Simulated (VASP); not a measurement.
Data:

```yaml
crystal:
  lattice:
    - [0.00000, 3.30939, 3.30939]
    - [3.30939, 0.00000, 3.30939]
    - [3.30939, 3.30939, 0.00000]
  atoms:
    - { symbol: Sn, position: [0.00000, 0.00000, 0.00000] }
    - { symbol: Sn, position: [0.25000, 0.25000, 0.25000] }
```

Level of theory: PBE GGA, VASP's PBE PAW potentials (set 64) (plane waves; VASP 6.6.1). Run with 400 eV cut-off, 4×4×4 Γ-centred mesh, Gaussian smearing of 0.050 eV, potentials Sn_d.

Problem. Give the stress tensor in GPa (positive for a compressed cell).

Solution. 
```
1.12  0.00  0.00
0.00  1.12  0.00
0.00  0.00  1.12
```
The pressure is its mean diagonal, 1.12 GPa.

The compound is Sn in the diamond structure, grey tin, stable below 13 °C. The cell was not relaxed at this level. The k-mesh is coarse (spacing up to 0.41 per Å, 2π included), so the numbers may not be converged in it. The run is one of a series of settings (KPOINTS 4×4×4 Γ-centred mesh against the base run), some of them coarse on purpose.
